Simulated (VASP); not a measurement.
Calculation: revPBE GGA, VASP's PBE PAW potentials (set 64) (plane waves; VASP 6.6.1).

VASP ran on this input.

### POSCAR
```
CrO2
1
    4.4744517594     0.0000000000     0.0000000000
    0.0000000000     4.4744517594     0.0000000000
    0.0000000000     0.0000000000     2.9425327093
Cr O
2 4
Direct
  0.0000000000   0.0000000000   0.0000000000
  0.5000000000   0.5000000000   0.5000000000
  0.3037910679   0.3037910679   0.0000000000
  0.8037910679   0.1962089321   0.5000000000
  0.1962089321   0.8037910679   0.5000000000
  0.6962089321   0.6962089321   0.0000000000
```

INCAR:
```
ALGO = Normal
EDIFF = 1E-7
ENCUT = 520
GGA = RE
ICHARG = 11
ISMEAR = 0
ISPIN = 2
LASPH = .TRUE.
LCHARG = .FALSE.
LMAXMIX = 4
LORBIT = 11
LREAL = .FALSE.
LWAVE = .FALSE.
MAGMOM = 2*2.1 4*-0.1
NELM = 100
PREC = Accurate
SIGMA = 0.05
SYSTEM = CrO2
```

**KPOINTS**
```
k-points along high-symmetry lines
10
Line-mode
Reciprocal
  0.000000   0.000000   0.000000 ! GAMMA
  0.000000   0.500000   0.000000 ! X

  0.000000   0.500000   0.000000 ! X
  0.500000   0.500000   0.000000 ! M

  0.500000   0.500000   0.000000 ! M
  0.000000   0.000000   0.000000 ! GAMMA

  0.000000   0.000000   0.000000 ! GAMMA
  0.000000   0.000000   0.500000 ! Z

  0.000000   0.000000   0.500000 ! Z
  0.000000   0.500000   0.500000 ! R

  0.000000   0.500000   0.500000 ! R
  0.500000   0.500000   0.500000 ! A

  0.500000   0.500000   0.500000 ! A
  0.000000   0.000000   0.500000 ! Z

  0.000000   0.500000   0.000000 ! X
  0.000000   0.500000   0.500000 ! R

  0.500000   0.500000   0.000000 ! M
  0.500000   0.500000   0.500000 ! A
```

POTCAR, in this order: Cr_pv O (PBE.64 set). Program: vasp_std. Read from the step before: CHGCAR.

What VASP printed:

File OSZICAR:
```
       N       E                     dE             d eps       ncg     rms          rms(c)
DAV:   1     0.544056830188E+03    0.54406E+03   -0.27709E+04 10808   0.180E+03
DAV:   2     0.210760466506E+01   -0.54195E+03   -0.51273E+03 11964   0.511E+02
DAV:   3    -0.465766570480E+02   -0.48684E+02   -0.45964E+02 14026   0.150E+02
DAV:   4    -0.479104339763E+02   -0.13338E+01   -0.12917E+01 12480   0.248E+01
DAV:   5    -0.479663239511E+02   -0.55890E-01   -0.55844E-01 15818   0.406E+00
DAV:   6    -0.479672939749E+02   -0.97002E-03   -0.96991E-03 13114   0.458E-01
DAV:   7    -0.479673236831E+02   -0.29708E-04   -0.29708E-04 16066   0.598E-02
DAV:   8    -0.479673241932E+02   -0.51013E-06   -0.51049E-06 12224   0.645E-03
DAV:   9    -0.479673242028E+02   -0.95879E-08   -0.94123E-08  8390   0.991E-04
   1 F= -.47967324E+02 E0= -.47966135E+02  d E =-.237813E-02  mag=     4.0000
```

**OUTCAR**
```



 magnetization (x)

# of ion       s       p       d       tot
------------------------------------------
    1        0.025   0.029   2.107   2.161
    2        0.025   0.029   2.107   2.161
    3       -0.004  -0.102   0.000  -0.105
    4       -0.004  -0.102   0.000  -0.105
    5       -0.004  -0.102   0.000  -0.105
    6       -0.004  -0.102   0.000  -0.105
--------------------------------------------------
tot          0.035  -0.349   4.214   3.901
```
(Selected blocks of OUTCAR.)

**OUTCAR**
```
 val. band max:        5.2461982207   @ k =   0.0000   0.3333   0.0000

 cond. band min:       5.2724972610   @ k =   0.1111   0.1111   0.5000



 spin component 1

 k-point     1 :       0.0000    0.0000    0.0000
  band No.  band energies     occupation
      1     -39.6189      1.00000
      2     -39.6189      1.00000
      3     -39.4996      1.00000
      4     -39.4996      1.00000
      5     -39.4206      1.00000
      6     -39.4087      1.00000
      7     -14.2123      1.00000
      8     -12.6110      1.00000
      9     -12.1931      1.00000
     10     -12.1931      1.00000
     11      -2.0052      1.00000
     12      -1.3464      1.00000
     13      -0.7562      1.00000
     14       0.2173      1.00000
     15       0.2173      1.00000
     16       1.6734      1.00000
     17       1.6734      1.00000
     18       2.0818      1.00000
     19       3.7592      1.00000
     20       3.7739      1.00000
     21       4.0321      1.00000
     22       4.1959      1.00000
     23       4.1959      1.00000
     24       4.2349      1.00000
     25       4.2422      1.00000
     26       4.2422      1.00000
     27       4.8688      1.00000
     28       6.3252      0.00000
     29       6.4589      0.00000
     30       9.0473      0.00000

 k-point     2 :       0.0000    0.0556    0.0000
  band No.  band energies     occupation
      1     -39.6188      1.00000
      2     -39.6188      1.00000
      3     -39.4997      1.00000
      4     -39.4997      1.00000
      5     -39.4205      1.00000
      6     -39.4088      1.00000
      7     -14.2010      1.00000
      8     -12.6181      1.00000
      9     -12.2015      1.00000
     10     -12.1947      1.00000
     11      -1.9820      1.00000
     12      -1.3352      1.00000
     13      -0.7363      1.00000
     14       0.2190      1.00000
     15       0.2207      1.00000
     16       1.6413      1.00000
     17       1.6603      1.00000
...
```

The density is held fixed in this step, so its total energy and stress have no physical meaning. The site moments are likewise summed over the k-points of the path, not over a regular mesh.

The printed "val. band max" and "cond. band min" are no band gap: this ferromagnetic state is metallic, with spin-1 bands crossing the Fermi level, and the two values are only the highest filled and lowest empty levels among the sampled k-points.

The compound is CrO2 in the rutile structure. It was relaxed first.
